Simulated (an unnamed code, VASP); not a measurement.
## Si (twisted silicene bilayer, 27.80 deg): VASP beside the unnamed code

Wanted: the spread between two codes on one cell, functional and k mesh. The cell is taken from a series of runs on this material, whose earlier steps may have relaxed, scaled, displaced or heated it; both programs get it as it stands.

Method: plane waves, with VASP 6.6.1 beside it; PBE with D3(BJ), in the unnamed code.

### 1. Starting point

The cell holds 156 atoms: 156 Si. Its edges and angles: a = 24.106 Å, b = 24.106 Å, c = 18.140 Å, α = 90.0°, β = 90.0°, γ = 120.0°. It derives from Si (silicene). As first built, before any earlier steps moved the atoms or strained the cell (in the runner's words): silicene (a = 3.86 A) under silicene (a = 3.86 A), bilayer, commensurate cell of 39 unit cells a layer, twist 27.80 deg; facing atoms 3.26 A apart;; flat layers, displaced by a Gaussian of 0.01 A. Vacuum lies along c.

### 2. VASP: single point, PBE with D3(BJ)

A single point takes one fixed geometry, so differences don't come from the geometry; what else differs is listed under the comparison.

Lines of VASP's logs that name or quote its potential files are left out.

INCAR

```
SYSTEM = Si
PREC = Accurate
ENCUT = 400
EDIFF = 1E-06
NELM = 120
ISMEAR = -1
SIGMA = 0.025
LREAL = Auto
ALGO = Normal
GGA = PE
IVDW = 12
NBANDS = 421
LORBIT = 11
LWAVE = .FALSE.
LCHARG = .FALSE.
ISIF = 2
LASPH = .TRUE.
GGA_COMPAT = .FALSE.
```

POSCAR

```
Si
1.0
   24.1057000000      0.0000000000      0.0000000000
  -12.0528500000     20.8761500000      0.0000000000
    0.0000000000      0.0000000000     18.1400000000
Si
156
Direct
    0.1022700000      0.6917400000      0.4097500000
    0.1277000000      0.6148300000      0.3866200000
    0.1540100000      0.8722000000      0.4098900000
    0.1792000000      0.7941500000      0.3850000000
    0.2050700000      0.0503500000      0.4105600000
    0.2304200000      0.9740600000      0.3851300000
    0.0770600000      0.1025200000      0.4093100000
    0.1019600000      0.0257700000      0.3865400000
    0.1286600000      0.2822100000      0.4106200000
    0.1535500000      0.2060200000      0.3858500000
    0.1797100000      0.4613000000      0.4106000000
    0.2052400000      0.3841800000      0.3867300000
    0.2315200000      0.6416000000      0.4098700000
    0.2560900000      0.5637200000      0.3873100000
    0.2826300000      0.8211800000      0.4100300000
    0.3076500000      0.7436400000      0.3866500000
    0.3341600000      0.9999200000      0.4104300000
    0.3588200000      0.9228500000      0.3865000000
    0.2566000000      0.2312500000      0.4101600000
    0.2830900000      0.1546400000      0.3862200000
    0.3079300000      0.4105700000      0.4103300000
    0.3333200000      0.3332000000      0.3863200000
    0.3591600000      0.5899900000      0.4105500000
    0.3837900000      0.5121300000      0.3853000000
    0.4102500000      0.7691900000      0.4111700000
    0.4361300000      0.6926000000      0.3856900000
    0.4615200000      0.9485100000      0.4103800000
    0.4876300000      0.8727100000      0.3863500000
    0.3851900000      0.1794500000      0.4103500000
    0.4106900000      0.1030800000      0.3862100000
[... 120 atom lines left out ...]
    0.4855400000      0.9384500000      0.6151700000
    0.4620600000      0.8365800000      0.5886700000
    0.6145900000      0.1178300000      0.6139200000
    0.5897000000      0.0159000000      0.5899000000
    0.6662400000      0.9899700000      0.6149900000
    0.6406500000      0.8879900000      0.5904100000
```

KPOINTS

```
Automatic mesh
0
Gamma
1 1 1
0 0 0
```

PAW data sets: Si (PBE family, release 64).

Started as:

```bash
$ export OMP_NUM_THREADS=3
$ mpirun -np 1 vasp_gam
```

Numbers of over 12 decimals in the logs are rounded to 6 here.

Output:

```text
[banner, memory and clock lines left out]
running    1 mpi-ranks, on    1 nodes
[...]
Offloading initialized ...    1 GPUs detected
[...]
LDA part: xc-table for (Slater+PW92), standard interpolation
 POSCAR, INCAR and KPOINTS ok, starting setup
[...]
entering main loop
       N       E                     dE             d eps       ncg     rms          rms(c)
DAV:   1     0.396889617511E+04    0.39689E+04   -0.18907E+05   842   0.928E+02
DAV:   2    -0.277716848712E+03   -0.42466E+04   -0.40944E+04  1300   0.188E+02
DAV:   3    -0.747694591503E+03   -0.46998E+03   -0.46307E+03   980   0.664E+01
DAV:   4    -0.767588142069E+03   -0.19894E+02   -0.19718E+02  1164   0.156E+01
[...]
DAV:  27    -0.747734507616E+03   -0.76663E-05   -0.21219E-07   548   0.397E-04    0.324E-04
DAV:  28    -0.747734510220E+03   -0.26047E-05   -0.71175E-08   532   0.252E-04    0.170E-04
DAV:  29    -0.747734510435E+03   -0.21514E-06   -0.15884E-08   508   0.149E-04
   1 F= -.79021672E+03 E0= -.79009997E+03  d E =-.233495E+00
```

Parts of OUTCAR (step 2):

```text
  FREE ENERGIE OF THE ION-ELECTRON SYSTEM (eV)
  ---------------------------------------------------
  free  energy   TOTEN  =      -790.2167165493 eV

  energy  without entropy=     -789.9832218708  energy(sigma->0) =     -790.09996921
```

Dispersion corrections of this kind ignore metallic screening and tend to overbind metals.

### 3. The unnamed code: single point, PBE with D3(BJ)

The unnamed code runs on its default PAW (the set named soft_2) files.

The same cell, functional, mesh and smearing now go to the unnamed code, which takes its cutoff from its data sets.

input.yaml

```yaml
crystal:
  lattice:
    - [24.1057, 0.0, 0.0]
    - [-12.05285, 20.87615, 0.0]
    - [0.0, 0.0, 18.14]
  atoms:
    - { symbol: Si, position: [0.10227, 0.69174, 0.40975] }
    - { symbol: Si, position: [0.1277, 0.61483, 0.38662] }
    - { symbol: Si, position: [0.15401, 0.8722, 0.40989] }
    - { symbol: Si, position: [0.1792, 0.79415, 0.385] }
    - { symbol: Si, position: [0.20507, 0.05035, 0.41056] }
    - { symbol: Si, position: [0.23042, 0.97406, 0.38513] }
    - { symbol: Si, position: [0.07706, 0.10252, 0.40931] }
    - { symbol: Si, position: [0.10196, 0.02577, 0.38654] }
    - { symbol: Si, position: [0.12866, 0.28221, 0.41062] }
    - { symbol: Si, position: [0.15355, 0.20602, 0.38585] }
    - { symbol: Si, position: [0.17971, 0.4613, 0.4106] }
    - { symbol: Si, position: [0.20524, 0.38418, 0.38673] }
    - { symbol: Si, position: [0.23152, 0.6416, 0.40987] }
    - { symbol: Si, position: [0.25609, 0.56372, 0.38731] }
    - { symbol: Si, position: [0.28263, 0.82118, 0.41003] }
    - { symbol: Si, position: [0.30765, 0.74364, 0.38665] }
    - { symbol: Si, position: [0.33416, 0.99992, 0.41043] }
    - { symbol: Si, position: [0.35882, 0.92285, 0.3865] }
    - { symbol: Si, position: [0.2566, 0.23125, 0.41016] }
    - { symbol: Si, position: [0.28309, 0.15464, 0.38622] }
    - { symbol: Si, position: [0.30793, 0.41057, 0.41033] }
    - { symbol: Si, position: [0.33332, 0.3332, 0.38632] }
    - { symbol: Si, position: [0.35916, 0.58999, 0.41055] }
    - { symbol: Si, position: [0.38379, 0.51213, 0.3853] }
    - { symbol: Si, position: [0.41025, 0.76919, 0.41117] }
    - { symbol: Si, position: [0.43613, 0.6926, 0.38569] }
    - { symbol: Si, position: [0.46152, 0.94851, 0.41038] }
    - { symbol: Si, position: [0.48763, 0.87271, 0.38635] }
    - { symbol: Si, position: [0.38519, 0.17945, 0.41035] }
    - { symbol: Si, position: [0.41069, 0.10308, 0.38621] }
[... 120 atom lines left out ...]
    - { symbol: Si, position: [0.48554, 0.93845, 0.61517] }
    - { symbol: Si, position: [0.46206, 0.83658, 0.58867] }
    - { symbol: Si, position: [0.61459, 0.11783, 0.61392] }
    - { symbol: Si, position: [0.5897, 0.0159, 0.5899] }
    - { symbol: Si, position: [0.66624, 0.98997, 0.61499] }
    - { symbol: Si, position: [0.64065, 0.88799, 0.59041] }
kpoints:
  mp_grid: { grid: [1, 1, 1] }
hamiltonian:
  xc: pbe
  dispersion: d3bj
scf:
  occupations: { method: fermi_dirac, width: 0.025 }
output:
  forces: true
  populations: true
  dos:
    method: { smearing: { sigma: 0.08 } }
    de: 0.1
    projected:
      site_lists:
        Si: [Si]
        layer_1: [0, 1, 2, 3, 4, 5, 6, 7, 8, 9, 10, 11, 12, 13, 14, 15, 16, 17, 18, 19, 20, 21, 22, 23, 24, 25, 26, 27, 28, 29, 30, 31, 32, 33, 34, 35, 36, 37, 38, 39, 40, 41, 42, 43, 44, 45, 46, 47, 48, 49, 50, 51, 52, 53, 54, 55, 56, 57, 58, 59, 60, 61, 62, 63, 64, 65, 66, 67, 68, 69, 70, 71, 72, 73, 74, 75, 76, 77]
        layer_2: [78, 79, 80, 81, 82, 83, 84, 85, 86, 87, 88, 89, 90, 91, 92, 93, 94, 95, 96, 97, 98, 99, 100, 101, 102, 103, 104, 105, 106, 107, 108, 109, 110, 111, 112, 113, 114, 115, 116, 117, 118, 119, 120, 121, 122, 123, 124, 125, 126, 127, 128, 129, 130, 131, 132, 133, 134, 135, 136, 137, 138, 139, 140, 141, 142, 143, 144, 145, 146, 147, 148, 149, 150, 151, 152, 153, 154, 155]
  eigenvalues: true
  write_density: true
  write_potential: true
  volumetric_format: npy
```

Started as:

```bash
$ dft run input.yaml --threads 8 --pin off --max-ram 15872MiB --backend cpu --events-out ev --progress --plain --runs-dir out
```

Output:

```text
Engine: dft, aarch64-unknown-linux-gnu
Pseudopotentials: kind: paw
Pseudopotential: Si, paw, valence charge 4, recommended cutoff 420 eV (normal), Si.paw
Functional definition: PBE
  parameter kappa = 0.804
  parameter beta = 0.066725
  exchange = pbe_x(kappa = kappa, mu = beta*pi^2/3)
  correlation = pbe_c(beta = beta)
Crystal: 156 atoms, lattice volume = 9128.669 Å³
Basis set: ecut = 420 eV, 178525 PW (Γ), exchange–correlation on 324×324×250 points (8 copies of the dense FFT grid, shifted against one another)
Bands: 468, of which v1, the nominal top of the filled ones, is band 312 counted from 1 (311 counted from 0)
Symmetry: 1 space group operations
Space group: P1 (ITA 1), of the structure as read, at distance tolerance 2.1e-4 Å
k-points: 1
Non-local potential: Si, projectors of the file, l = 0: 2, l = 1: 2, l = 2: 2
PAW form: soft (Blöchl's): semilocal exchange-correlation on the pseudo side does not see the compensation charge
PAW one-centre angular grid: Si, 110 points (default); XC on 64 Gauss nodes
Initial density: superposition of atomic densities (neutral atoms: chi_scale 0, normalization atom), corrected by the library's trained network
Initial wavefunctions: pseudopotential atomic-orbital guess
Functional: x = pbe(κ = 0.804, μ = 0.219515), c = pbe(β = 0.066725)
SCF iter   1: F=—  HF=-99130.382426 eV  |F-HF|=—  |Δ(HF+E_count)|=         —  Δρ=1.99e-3  dr2=1.08e0  ethr=1.77e-3  ⟨swp⟩=8.0  Hψ=2577  notcnv=0  defer=45
preconditioner: auto → LDOS  [metal: Δε(μ)=0.046 eV  Ē_g=7.045 eV  σ=0.025 eV  W_gap=0.38  n_scr=838 (ndim 8)  ℏωp=9.7 eV  f_vac=0.528  D(μ)=100.03/eV (n_scr^D=428)  β→1.0]
SCF iter   2: F=—  HF=-99130.353054 eV  |F-HF|=—  |Δ(HF+E_count)|=   2.94e-2  Δρ=8.92e-4  dr2=1.73e-1  ethr=1.73e-4  ⟨swp⟩=4.0  Hψ=887  notcnv=0  defer=136
SCF iter   3: F=—  HF=-99130.350810 eV  |F-HF|=—  |Δ(HF+E_count)|=   2.24e-3  Δρ=4.86e-4  dr2=9.16e-2  ethr=2.77e-5  ⟨swp⟩=4.0  Hψ=875  notcnv=0  defer=136
SCF iter   4: F=—  HF=-99130.342250 eV  |F-HF|=—  |Δ(HF+E_count)|=   8.56e-3  Δρ=2.66e-4  dr2=2.84e-2  ethr=1.47e-5  ⟨swp⟩=3.0  Hψ=713  notcnv=0  defer=136
SCF iter   5: F=—  HF=-99130.339334 eV  |F-HF|=—  |Δ(HF+E_count)|=   2.92e-3  Δρ=1.10e-4  dr2=5.81e-3  ethr=4.55e-6  ⟨swp⟩=3.0  Hψ=647  notcnv=0  defer=136
SCF iter   6: F=—  HF=-99130.338751 eV  |F-HF|=—  |Δ(HF+E_count)|=   5.83e-4  Δρ=4.62e-5  dr2=1.01e-3  ethr=9.32e-7  ⟨swp⟩=3.0  Hψ=609  notcnv=0  defer=136
SCF iter   7: F=—  HF=-99130.338632 eV  |F-HF|=—  |Δ(HF+E_count)|=   1.19e-4  Δρ=2.10e-5  dr2=1.75e-4  ethr=1.62e-7  ⟨swp⟩=3.0  Hψ=580  notcnv=0  defer=136
SCF iter   8: F=—  HF=-99130.338630 eV  |F-HF|=—  |Δ(HF+E_count)|=   1.79e-6  Δρ=8.88e-6  dr2=3.14e-5  ethr=2.81e-8  ⟨swp⟩=3.0  Hψ=699  notcnv=0  defer=136
SCF iter   9: F=—  HF=-99130.338089 eV  |F-HF|=—  |Δ(HF+E_count)|=   5.42e-4  Δρ=4.50e-6  dr2=6.43e-6  ethr=5.03e-9  ⟨swp⟩=2.0  Hψ=783  notcnv=0  defer=136
SCF iter  10: F=—  HF=-99130.338089 eV  |F-HF|=—  |Δ(HF+E_count)|=   1.88e-7  Δρ=1.96e-6  dr2=1.44e-6  ethr=1.03e-9  ⟨swp⟩=2.0  Hψ=505  notcnv=0  defer=136
SCF iter  11: F=—  HF=-99130.338089 eV  |F-HF|=—  |Δ(HF+E_count)|=   3.88e-8  Δρ=9.17e-7  dr2=3.09e-7  ethr=2.31e-10  ⟨swp⟩=2.0  Hψ=565  notcnv=0  defer=136
SCF iter  12: F=-99130.338089 eV  HF=-99130.338089 eV  |F-HF|=1.83e-8  |Δ(HF+E_count)|=   6.09e-8  Δρ=4.19e-7  dr2=6.18e-8  ethr=1.60e-11  ⟨swp⟩=23.0  Hψ=4985  notcnv=0
SCF 1 converged in 12 iterations: F = -99130.338089 eV  dr2 = 6.18e-8
  greatest PAW one-centre occupation: 0.652 electrons in one spin orbital (limit 2), on the Si atom at site 23 (counted from 0), in its partial waves of l = 0
SCF converged after 12 iterations
Free energy (F): -99130.338089 eV
Harris-Foulkes:  -99130.338089 eV  (|F-HF|=1.83e-8)
Internal energy: -99130.104731 eV  (E = F + TS)
E sigma→0 (E₀):  -99130.221410 eV
Entropy (-TS):   -0.233358 eV (-1.496 meV/atom)
Fermi energy:    -0.985507 eV
--- Per-component energies (eV) ---
  E_band       = -3648.469634
  E_kinetic    = 6092.484153
  E_local      = -89306.947485  (includes V_loc(G=0)·N_el)
  E_nonlocal   = 4079.299319
  E_hartree    = 41486.260675
  E_xc         = -8483.985456
  E_vxc        = -7116.422193  (∫ρ·V_xc dr)
  E_paw        = -79977.456168  (= ΣΔE_a)
  E_vpaw       = -369.397408  (= ΣTr[D̂ρ^β])
  E_aug_tail   = 0.000995  (compensation charges beyond the density's cutoff)
  E_ewald      = 27022.726750
  E_disp       = -42.487516  (pairwise vdW)
  E_smearing   = -0.233358  (= −TS)
  E_closure    = -0.000000  (closes the sum)
  Σ components = -99130.338089   (vs F -99130.338089, Δ=0.00e0)
--- Forces (eV/Å), atoms counted from 1 ---
  atom   1  Si     0.02820601     0.12626405     0.45555058
  atom   2  Si     0.19292703     0.27039121    -0.07969419
  atom   3  Si     0.36960131    -0.19986838     0.34283226
  atom   4  Si     0.03792999     0.28479099    -0.05173488
[...]
atom 146  Si    -0.28939302    -0.20664215    -0.45524641
  atom 147  Si    -0.00294956    -0.05947804     0.14188321
  atom 148  Si    -0.04675482    -0.06170018    -0.54719519
  atom 149  Si    -0.12086815     0.10669124     0.01959121
  atom 150  Si     0.10174825     0.01221632    -0.26960283
  atom 151  Si     0.61043413     0.22732836     0.01691642
  atom 152  Si    -0.05738094    -0.17005708    -0.36357907
  atom 153  Si     0.18927646     0.36443447     0.11207274
  atom 154  Si    -0.21336371    -0.28828869    -0.32876306
  atom 155  Si    -0.12092752    -0.02345896     0.16988927
  atom 156  Si    -0.01094603    -0.08436564    -0.36827998
  max |Σ_I F_I| component: 1.64e-5 eV/Å
--- Band table (eV) ---
  k-point 0: bands = [... 308 lower, -1.0327, -1.0200, -1.0136, -0.9802, -0.9796, -0.9740, -0.9715, -0.9059, ... 152 higher]
--- Löwdin populations: 156 sites ---
  site symbol       q [e]
     0     Si      3.9742
     1     Si      3.9445
     2     Si      3.9587
     3     Si      3.9421
     4     Si      3.9588
     5     Si      3.9401
     6     Si      3.9584
     7     Si      3.9408
     8     Si      3.9562
     9     Si      3.9410
    10     Si      3.9626
    11     Si      3.9407
    12     Si      3.9642
    13     Si      3.9303
    14     Si      3.9615
    15     Si      3.9368
    16     Si      3.9629
    17     Si      3.9429
    18     Si      3.9699
    19     Si      3.9504
    20     Si      3.9741
    21     Si      3.9035
    22     Si      3.9612
    23     Si      3.9362
[...]
148     Si      3.9381
   149     Si      3.9648
   150     Si      3.9406
   151     Si      3.9586
   152     Si      3.9504
   153     Si      3.9714
   154     Si      3.9087
   155     Si      3.9735
  spilling = 0.012379 (of n_electrons = 624.000000)
```

It took 1.8 min on 8 threads of Arm Neoverse V2, shared host; peak memory 11 GiB.

The column dr2 measures how far the density is from self-consistency, as an energy; F and HF (Harris–Foulkes) agree once it is small.

### 4. Differences

Known differences besides the potentials themselves: the cutoff is 420 eV in the unnamed code and 400 eV in VASP (PREC = Accurate, projectors in real space). Total energies have different zeros and are not compared.

Forces on 10 of the 156 atoms, those with the largest forces and the largest differences (eV/Å; atoms numbered as in POSCAR):

| atom | unnamed code x, y, z | VASP x, y, z |
| --- | --- | --- |
| Si5 | -0.232, 0.555, 0.507 | -0.230, 0.553, 0.503 |
| Si15 | -0.369, -0.380, 0.517 | -0.368, -0.379, 0.511 |
| Si45 | -0.458, -0.533, 0.516 | -0.457, -0.532, 0.510 |
| Si59 | 0.271, 0.395, 0.622 | 0.270, 0.394, 0.617 |
| Si67 | -0.254, 0.342, 0.415 | -0.252, 0.341, 0.408 |
| Si88 | 0.252, 0.095, -0.638 | 0.251, 0.095, -0.634 |
| Si93 | 0.030, -0.210, 0.038 | 0.029, -0.210, 0.030 |
| Si100 | 0.423, 0.614, -0.379 | 0.422, 0.612, -0.372 |
| Si110 | 0.491, 0.130, -0.571 | 0.490, 0.130, -0.565 |
| Si146 | -0.289, -0.207, -0.455 | -0.288, -0.207, -0.448 |

The forces differ by 3.4 meV/Å r.m.s., which is 1.3 % of the r.m.s. force of 0.253 eV/Å (both taken over all components). Where the cell holds vacuum, a pressure given here is an average over it and none of the material.

### 5. Summary of results

* r.m.s. force difference (single point, PBE with D3(BJ)): 1.3 % of the r.m.s. force

What this shows: The r.m.s. force difference is 1.3 % of the r.m.s. force (single point, PBE with D3(BJ)), within the 3 % picked in this series as the mark of a large difference. How closely two codes agree says nothing of how well the functional describes the real material.

[Lines on the potential files, build, host, timing and source positions are cut from VASP's logs without a mark.]

[Logs are printed without paths, hosts, clocks, repeated set-up lines and the standing remarks that a program may print on its own settings, such as how far it seeks lower states.]

[Hosts, paths, dates, database ids (printed as entryN), source tags and the programs' standing remarks are cut or masked in the printed files.]

[VASP runs that did not converge can be left out without a line of their own.]
